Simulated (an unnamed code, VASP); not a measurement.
## SiCCl2 in VASP and in the unnamed code

```
CELL_PARAMETERS angstrom
3.24965 0.00000 0.00000
-1.62482 2.81428 0.00000
0.00000 0.00000 32.00000
ATOMIC_POSITIONS crystal
C 0.33333 0.66667 0.50746
Si 0.66667 0.33333 0.49035
Cl 0.33333 0.66667 0.56468
Cl 0.66667 0.33333 0.42657
```

The cell was built by a generator and needn't be a form met in nature.

Alike in both runs: functional PBE; dispersion D3(BJ); k mesh 9 × 9 × 1; occupations gaussian, width 0.02 eV; no spin polarisation.

The unnamed code relaxed the structure, and its values are those at the end. VASP's run is a single point on that final structure, the one shown.

|  | VASP | unnamed code |
| --- | --- | --- |
| version | VASP 6.6.1 | unnamed code |
| potentials or method | VASP PAW PBE potentials, release 64 (C, Si, Cl) | scalar-relativistic, plane waves, PAW |
| plane-wave cutoff (eV) | 520 | 420 |
| valence electrons in the cell | 22 | 22 |

|  | VASP | unnamed code | unnamed code less VASP |
| --- | --- | --- | --- |
| gap on the k mesh at the Fermi level (eV) | 2.26 | 2.24 | -0.021 |
| least direct gap on the mesh (eV) | 2.26 | 2.24 | -0.021 |
| rms of the force components (eV/Å) | 0.040 | 0.002 | -0.0386 |

Expect the measured gap to be larger: semilocal functionals such as PBE lack the derivative discontinuity.
